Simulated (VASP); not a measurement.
Data:

```yaml
crystal:
  lattice:
    - [0.00000, 3.28064, 3.28064]
    - [3.28064, 0.00000, 3.28064]
    - [3.28064, 3.28064, 0.00000]
  atoms:
    - { symbol: Sn, position: [0.00000, 0.00000, 0.00000] }
    - { symbol: Sn, position: [0.25000, 0.25000, 0.25000] }
```

Level of theory: PBE GGA with D4 dispersion, VASP's PBE PAW potentials (set 64) (plane waves; VASP). Numerical set-up: 520 eV cut-off, Gaussian smearing of 0.050 eV, potentials Sn_d.

Give the energies of bands 12 to 17 at the high-symmetry points, in eV from the Fermi level.

```tsv
band	Γ	X	U	L	W
12	-0.89	-7.42	-6.95	-6.19	-7.37
13	0.07	-2.38	-3.24	-1.09	-2.92
14	0.07	-2.38	-2.03	-1.09	-2.92
15	0.07	0.84	1.10	-0.09	3.31
16	2.13	0.84	3.30	3.20	3.31
17	2.13	7.50	5.60	3.20	4.01
```

It has no gap at this level: it comes out as a metal or semimetal. Spin–orbit coupling was left out; it would split the threefold level at Γ (bands 13 to 15).

The compound is Sn in the diamond structure, grey tin, stable below 13 °C. It was relaxed first.
